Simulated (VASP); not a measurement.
Given:

```yaml
crystal:
  lattice:
    - [0.00000, 1.96907, 1.96907]
    - [1.96907, 0.00000, 1.96907]
    - [1.96907, 1.96907, 0.00000]
  atoms:
    - { symbol: Pd, position: [0.00000, 0.00000, 0.00000] }
```

Method: PBE GGA, VASP's PBE PAW potentials (set 64) (plane waves; VASP). Numerical set-up: 480 eV cut-off, 14×14×14 Γ-centred mesh, first-order Methfessel-Paxton smearing of 0.10 eV, potentials Pd.

Each row applies one change to this cell, which was relaxed at other settings and keeps the small stress of the first row; at a fixed cut-off the stress holds a Pulay part, so it need not integrate to ΔE exactly. Stress is in GPa, positive when the cell is compressed.

```csv
change,ΔE (meV/atom),σxx,σyy,σzz,"largest shear component, with its sign (GPa)",largest force (eV/Å)
none,0.0,0.54,0.54,0.54,0.00,0.000
isotropic strain of +0.5 %,1.0,-1.91,-1.91,-1.91,0.00,0.000
biaxial strain of +3.0 % in the xy plane,24.1,-8.22,-8.22,-7.49,0.00,0.000
biaxial strain of +0.5 % in the xy plane,0.3,-1.17,-1.17,-1.00,0.00,0.000
biaxial strain of +4.0 % in the yz plane,42.5,-9.64,-10.46,-10.46,0.00,0.000
isotropic strain of -3.0 %,79.7,20.49,20.49,20.49,0.00,0.000
uniaxial strain of +1.5 % along x,1.3,-2.25,-1.70,-1.70,0.00,0.000
uniaxial strain of -0.5 % along z,0.5,1.34,1.34,1.53,0.00,0.000
```

Failed runs are left out, and for metals the shear rows, which the mesh's noise covers.

The compound is Pd in the fcc structure.
